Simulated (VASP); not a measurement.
Data:

```xyz
5
Lattice="3.6268 0.0000 0.0000 -1.8134 3.1409 0.0000 0.0000 0.0000 6.4504" Properties=species:S:1:pos:R:3 pbc="T T T"
Zr     1.8134     1.0470     1.9093
Zr     0.0000     2.0939     4.5411
S      0.0000     0.0000     0.0000
N      0.0000     2.0939     2.3561
N      1.8134     1.0470     4.0943
```

Computed with PBE GGA, VASP's PBE PAW potentials (set 64) (plane waves; VASP). Numerical set-up: 500 eV cut-off, Gaussian smearing of 0.050 eV, potentials Zr_sv S N.

Q: Give the energies of bands 12 to 23 at the high-symmetry points, in eV from the valence-band maximum.

A: 
```
band      Γ      M      K      A      L      H
----  -----  -----  -----  -----  -----  -----
12    -4.45  -5.12  -4.27  -4.76  -5.87  -5.02
13    -4.45  -4.72  -4.22  -4.64  -4.45  -5.02
14    -4.16  -4.29  -4.22  -4.64  -3.76  -4.27
15    -4.11  -3.71  -3.73  -3.88  -3.60  -3.78
16    -4.07  -3.17  -3.56  -3.88  -3.03  -2.82
17    -4.07  -2.13  -3.56  -2.48  -2.68  -2.82
18    -0.96  -2.09  -2.30  -1.25  -2.31  -1.75
19    -0.96  -1.63  -2.30  -0.75  -1.62  -1.75
20     0.00  -1.56  -1.03  -0.75  -1.02  -1.12
21     1.75   2.14   0.60   2.29   2.40   1.36
22     1.75   2.84   2.47   2.29   2.76   1.57
23     2.14   2.86   3.59   2.42   2.77   2.93
```

The gap is indirect, 0.60 eV, from the valence maximum at Γ to the conduction minimum at K.

The structure comes from a computed database's Zr2SN2 entry (P-3m1); how it stands against other phases isn't given here. It was relaxed first.
